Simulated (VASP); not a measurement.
OSZICAR of a VASP run on HgTe (zinc blende):

**OSZICAR**
```
       N       E                     dE             d eps       ncg     rms          rms(c)
DAV:   1     0.108295706752E+03    0.10830E+03   -0.81412E+03   416   0.119E+03
DAV:   2     0.738636545929E+00   -0.10756E+03   -0.10258E+03   466   0.269E+02
DAV:   3    -0.372680107052E+01   -0.44654E+01   -0.44155E+01   506   0.559E+01
DAV:   4    -0.377600618605E+01   -0.49205E-01   -0.49195E-01   571   0.518E+00
DAV:   5    -0.377620607218E+01   -0.19989E-03   -0.19989E-03   511   0.293E-01    0.809E+00
DAV:   6    -0.356907476716E+01    0.20713E+00   -0.50650E-01   471   0.106E+01    0.633E+00
DAV:   7    -0.356172488817E+01    0.73499E-02   -0.11859E-01   466   0.275E+00    0.226E+00
DAV:   8    -0.356083498207E+01    0.88991E-03   -0.12838E-02   441   0.155E+00    0.633E-01
DAV:   9    -0.356087672758E+01   -0.41746E-04   -0.87096E-04   471   0.378E-01    0.159E-01
DAV:  10    -0.356090760849E+01   -0.30881E-04   -0.10067E-04   490   0.101E-01    0.556E-02
DAV:  11    -0.356092464740E+01   -0.17039E-04   -0.49032E-05   446   0.658E-02    0.471E-02
DAV:  12    -0.356092206718E+01    0.25802E-05   -0.62764E-06   486   0.283E-02    0.226E-02
DAV:  13    -0.356092184565E+01    0.22153E-06   -0.75693E-07   308   0.533E-03
   1 F= -.35609218E+01 E0= -.35607433E+01  d E =-.357089E-03
```

Which electronic solver shows in the log?

It is blocked Davidson (ALGO = Normal, or the opening steps of other solvers). The INCAR had ALGO = Normal.

Can the final energy be trusted as converged?

Self-consistency was reached. It stopped with EDIFF = 1E-6, NELM = 100 (PBE GGA, plane waves, VASP's PBE PAW potentials (set 64)).

The compound is HgTe in the zinc blende structure. The cell was held fixed at a cubic lattice constant of 6.449 Å, which is not the PBE equilibrium: a pressure of 4.2 GPa remains.
